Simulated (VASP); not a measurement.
Write the native input for VASP 6.6.1 that does the following.

| Quantity | Value |
| --- | --- |
| Task | single point |
| Functional | PBE |
| Dispersion | D3(BJ) |
| Potentials or basis | VASP PAW PBE potentials, release 64 (Y_sv, Cl) |
| Cutoff | 520 eV |
| k mesh | 3 × 3 × 1 |
| Occupations | gaussian, width 0.1 eV |
| Spin | no spin polarisation |
| Dipole correction | yes |
| Further INCAR settings | ALGO = Fast; EDIFF = 1e-06; NBANDS = 42 |

The structure of YCl3 lies in POSCAR:

```
YCl3
1.0
    6.8642509487      0.0000000000      0.0000000000
   -3.4321254744      5.9446156995      0.0000000000
    0.0000000000      0.0000000000     32.0000000000
Y Cl
2 6
Direct
    0.3333333333      0.6666666667      0.5000000000
    0.6666666667      0.3333333333      0.5000000000
    0.3657094505      0.0000000000      0.5465965434
    0.0000000000      0.3657094505      0.5465965434
    0.6342905495      0.6342905495      0.5465965434
    0.6342905495      0.0000000000      0.4534034566
    0.0000000000      0.6342905495      0.4534034566
    0.3657094505      0.3657094505      0.4534034566
```

The cell was built by a generator and needn't be a form met in nature.

These files were run (other wordings do the same):

INCAR

```
SYSTEM = YCl3
  PREC = Accurate
  ENCUT = 520
  EDIFF = 1E-6
  ISMEAR = 0
  SIGMA = 0.1
  LREAL = .False.
  LASPH = .True.
  NELM = 60
  ALGO = Fast
  ISIF = 2
  LWAVE = .False.
  LCHARG = .True.
  LDIPOL = .True.
  IDIPOL = 3
  DIPOL = 0.5 0.5 0.500
  GGA = PE
  IVDW = 12
  LELF = .True.
  LVHAR = .True.
  LVACPOTAV = .True.
  NBANDS = 42
```

KPOINTS

```
regular mesh
0
Gamma
  3 3 1
  0 0 0
```

Potentials or basis: VASP PAW PBE potentials, release 64 (Y_sv, Cl).

The run is started by

```sh
$ cat potpaw_PBE.64/Y_sv/POTCAR potpaw_PBE.64/Cl/POTCAR > POTCAR
$ mpirun -np 1 vasp_std > vasp.out
```

Results of the run:

```json
{"Largest force": "0.009 eV/Å", "Band gap on the k mesh": "5.08 eV, indirect (least direct gap 5.13 eV)", "Dispersion energy per atom": "-0.131 eV", "Ionisation potential of the upper face": "8.37 eV"}
```

It took 6.7 min on 1 thread of Intel(R) Xeon(R) 6975P-C (Granite Rapids) (shared host), peak memory 1.3 GiB.
